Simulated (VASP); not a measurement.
**Pd (space group P6_3/mmc): computed properties**

All values below come from r2SCAN meta-GGA, VASP's PBE PAW potentials (set 64) (plane waves; VASP).

* **space group**: P6_3/mmc (194)
* **cell**: a = b = 2.7505 Å, c = 4.5986 Å, α = β = 90.00°, γ = 120.00°
* **volume per atom**: 15.06 Å^3/atom
* **band gap (over mesh and band path)**: none (metal, semimetal or under 0.01 eV)
* **cell moment**: 0.82 μB
* **density**: 11.73 g/cm³

```cif
data_Pd2
_chemical_formula_sum 'Pd2'
_space_group_name_H-M_alt 'P 1'
_space_group_IT_number 1
_cell_length_a 2.75052
_cell_length_b 2.75052
_cell_length_c 4.59862
_cell_angle_alpha 90.000
_cell_angle_beta 90.000
_cell_angle_gamma 120.000
loop_
_space_group_symop_operation_xyz
  'x, y, z'
loop_
_atom_site_label
_atom_site_type_symbol
_atom_site_fract_x
_atom_site_fract_y
_atom_site_fract_z
_atom_site_occupancy
Pd1 Pd 0.66667 0.33333 0.75000 1
Pd2 Pd 0.33333 0.66667 0.25000 1
```

The run has a spin-polarised start and ended ferromagnetic. Palladium as found in nature is fcc and has no magnetic order; r2SCAN tends to overstate magnetism in such itinerant metals, so the moment here is the functional's result and not evidence that hcp Pd is a magnet.

The structure comes from a computed database's Pd entry (P6_3/mmc); how it stands against other phases isn't given here. It was relaxed first. Symmetry was kept, so distortions that lower it aren't found.
